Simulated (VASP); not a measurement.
# SnH₂SeCl₂: constrained RPA: how the levels kept from screening move one pair's Coulomb integrals

SnH₂SeCl₂, molecule in box, 6 atoms in the cell. PBE, constrained RPA for the effective Coulomb interaction; PAW potentials Cl_GW, Sn_d_GW, Se_GW, H_GW (PBE set).

Room added around the molecule (Å): 8; Target states: HOMO and LUMO; Empty bands asked for: 436; Cutoff of the response function (eV): 80.

## Input

INCAR.step1:
```
SYSTEM = SnH2SeCl2
ENCUT = 420
PREC = Accurate
ISMEAR = -1
SIGMA = 0.02
LASPH = .True.
EDIFF = 1E-7
GGA = PE
ALGO = Normal
NELM = 150
LWAVE = .True.
LCHARG = .False.
```

INCAR.step2, as INCAR.step1 but for:
```
- NELM = 150
+ NELM = 40
+ NELMIN = 12
+ NBANDS = 454
+ LOPTICS = .True.
```

INCAR.step3:
```
SYSTEM = SnH2SeCl2
ENCUT = 420
PREC = Accurate
ISMEAR = -1
SIGMA = 0.02
LASPH = .True.
GGA = PE
ALGO = CRPA
NBANDS = 456
ENCUTGW = 80
PRECFOCK = Fast
LOCALIZED_BASIS = BLOCH
LWAVE = .False.
LCHARG = .False.
NTARGET_STATES = 18 19
```

INCAR.step4, as INCAR.step3 but for:
```
+ NCRPA_BANDS = 18 19
```

INCAR.step5 to INCAR.step6 change the same tag again: NCRPA_BANDS = 17 18 19 20, 16 17 18 19 20 21.

KPOINTS:
```
k-points
0
Gamma
  1 1 1
```

POSCAR:
```
SnH2SeCl2
1.0
   11.6600000000      0.0000000000      0.0000000000
    0.0000000000     11.3000000000      0.0000000000
    0.0000000000      0.0000000000     11.0100000000
Cl Sn Se H
2 1 1 2
Direct
    0.3976114900      0.3541991200      0.6265576800
    0.6570454500      0.3664292000      0.4289464200
    0.5225686100      0.4816504400      0.5280654100
    0.4196097700      0.5910840700      0.3632697500
    0.5887607200      0.5636238900      0.6367302500
    0.3429545500      0.6458008800      0.4533242600
```

Commands (each step's output is kept before the next begins):
```
cat potpaw_PBE.64/Cl_GW/POTCAR potpaw_PBE.64/Sn_d_GW/POTCAR potpaw_PBE.64/Se_GW/POTCAR potpaw_PBE.64/H_GW/POTCAR > POTCAR
cp INCAR.step1 INCAR
mpirun -np 4 vasp_std > vasp.out
cp INCAR.step2 INCAR
mpirun -np 4 vasp_std > vasp.out
cp INCAR.step3 INCAR
mpirun -np 4 vasp_std > vasp.out
rm WFULL*.tmp
cp INCAR.step4 INCAR
mpirun -np 4 vasp_std > vasp.out
rm WFULL*.tmp
cp INCAR.step5 INCAR
mpirun -np 4 vasp_std > vasp.out
rm WFULL*.tmp
cp INCAR.step6 INCAR
mpirun -np 4 vasp_std > vasp.out
```

## Result

- Smallest screened Coulomb mean in the table (eV): 5.72
- Largest (eV): 5.79

The same integrals with different levels kept from screening:

| Transitions left out of the screening | Number of target states | Screened Coulomb mean (eV) | Screened exchange between states (eV) | Bare exchange between states (eV) |
|---|---|---|---|---|
| nothing | 2 | 5.72 | 0.14 | 0.24 |
| HOMO and LUMO (bands 18 to 19) | 2 | 5.73 | 0.16 | 0.24 |
| HOMO-1 to LUMO+1 (bands 17 to 20) | 2 | 5.77 | 0.16 | 0.24 |
| HOMO-2 to LUMO+2 (bands 16 to 21) | 2 | 5.79 | 0.16 | 0.24 |

Target levels:

| Band | Energy (eV) | Occupation |
|---|---|---|
| 18 | -5.92 | 1.00 |
| 19 | -2.37 | 0.00 |

VASP 6.6.1 took 328 s on 4 cores (Intel Xeon Platinum 8375C @ 2.90GHz (Ice Lake)), a shared host.
